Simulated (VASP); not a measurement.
Method: PBEsol GGA, VASP's PBE PAW potentials (set 64) (plane waves; VASP).

Input for VASP

**POSCAR**
```
Ga4AsP3
21.947930
  0.0000000000   0.1250741310   0.1250741310
  0.1250741310   0.0000000000   0.1250741310
  0.5000000025   0.5000000025   0.0002965214
Ga P As
4 3 1
Direct
  0.9922553625   0.9922553625   0.0058084782
  0.9973813329   0.9973813329   0.2519640003
  0.0024492914   0.0024492914   0.4981630314
  0.0079791012   0.0079791012   0.7440156742
  0.2452055723   0.2452055723   0.0660958207
  0.2501886376   0.2501886376   0.3123585218
  0.2551659079   0.2551659079   0.5586255690
  0.2493747943   0.2493747943   0.8129689043
```

**INCAR**
```
SYSTEM  =  Ga4AsP3
PREC  =  Accurate; ENCUT  =  400; LREAL  =  .False.
LASPH  =  .True.; ICHARG  =  11
EDIFF  =  1E-7; NELM  =  100; ALGO  =  Normal
LMAXMIX  =  4
ISMEAR  =  0; SIGMA  =  0.05
GGA  =  PS
LWAVE  =  .False.; LCHARG  =  .False.; LORBIT  =  11
```

### KPOINTS
```
k-points along high-symmetry lines
12
Line-mode
Reciprocal
  0.000000   0.000000   0.000000 ! GAMMA
  0.000000   0.000000  -0.500000 ! T

  0.000000   0.000000  -0.500000 ! T
 -0.328125   0.328125  -0.500000 ! H_2

 -0.343750   0.328125  -0.187500 ! H_0
  0.000000   0.500000   0.500000 ! L

  0.000000   0.500000   0.500000 ! L
  0.000000   0.000000   0.000000 ! GAMMA

  0.000000   0.000000   0.000000 ! GAMMA
 -0.335938   0.335938   0.000000 ! S_0

 -0.335938   0.328125  -0.343750 ! S_2
 -0.500000   0.000000  -1.000000 ! F

 -0.500000   0.000000  -1.000000 ! F
  0.000000   0.000000   0.000000 ! GAMMA
```

POTCAR, in this order: Ga_d P As (PBE.64 set). Program: vasp_std. Read from the step before: CHGCAR.

The run wrote:

**OSZICAR**
```
       N       E                     dE             d eps       ncg     rms          rms(c)
DAV:   1     0.575848468802E+03    0.57585E+03   -0.29236E+04  7595   0.215E+03
DAV:   2     0.586948915901E+02   -0.51715E+03   -0.50462E+03  7816   0.536E+02
DAV:   3    -0.268862527831E+02   -0.85581E+02   -0.82479E+02  8543   0.160E+02
DAV:   4    -0.322127288353E+02   -0.53265E+01   -0.52837E+01  9070   0.401E+01
DAV:   5    -0.323598482359E+02   -0.14712E+00   -0.14677E+00  9777   0.657E+00
DAV:   6    -0.323662167624E+02   -0.63685E-02   -0.63658E-02 10404   0.121E+00
DAV:   7    -0.323662889465E+02   -0.72184E-04   -0.72151E-04  9760   0.143E-01
DAV:   8    -0.323662913882E+02   -0.24417E-05   -0.24408E-05 10217   0.228E-02
DAV:   9    -0.323662914303E+02   -0.42171E-07   -0.42169E-07  6803   0.263E-03
   1 F= -.32366291E+02 E0= -.32366291E+02  d E =-.505231E-14
```

File OUTCAR:
```
 val. band max:        4.5812610854   @ k =   0.0000   0.0000   0.0000

 cond. band min:       5.7958657822   @ k =   0.0000   0.0000   0.0000



 k-point     1 :       0.0000    0.0000    0.0000
  band No.  band energies     occupation
      1     -10.2962      2.00000
      2     -10.2649      2.00000
      3     -10.2343      2.00000
      4     -10.2202      2.00000
      5     -10.2202      2.00000
      6     -10.2037      2.00000
      7     -10.2037      2.00000
      8     -10.1912      2.00000
      9     -10.1912      2.00000
     10     -10.1362      2.00000
     11     -10.1362      2.00000
     12     -10.1163      2.00000
     13     -10.1163      2.00000
     14     -10.1091      2.00000
     15     -10.1091      2.00000
     16     -10.1042      2.00000
     17     -10.0479      2.00000
     18     -10.0479      2.00000
     19      -9.9665      2.00000
     20      -9.9665      2.00000
     21      -8.2048      2.00000
     22      -7.4952      2.00000
     23      -7.3635      2.00000
     24      -6.1431      2.00000
     25      -2.3012      2.00000
     26       0.3708      2.00000
     27       0.5190      2.00000
     28       3.1982      2.00000
     29       3.1983      2.00000
     30       3.5875      2.00000
     31       3.5876      2.00000
     32       3.8654      2.00000
     33       3.8654      2.00000
     34       4.4243      2.00000
     35       4.5813      2.00000
     36       4.5813      2.00000
     37       5.7959      0.00000
     38       5.9030      0.00000
     39       6.2249      0.00000
     40       6.5327      0.00000
     41       8.1838      0.00000
     42       8.1880      0.00000
     43       8.2782      0.00000

 k-point     2 :       0.0000    0.0000   -0.0455
  band No.  band energies     occupation
      1     -10.2962      2.00000
      2     -10.2650      2.00000
      3     -10.2343      2.00000
      4     -10.2201      2.00000
      5     -10.2201      2.00000
      6     -10.2037      2.00000
...
```

The density is held fixed in this step, so its total energy and stress have no physical meaning.

The structure was generated: Ga4AsP3 was put into an ordered model structure (R3m), which need not be its known phase. It was relaxed first.
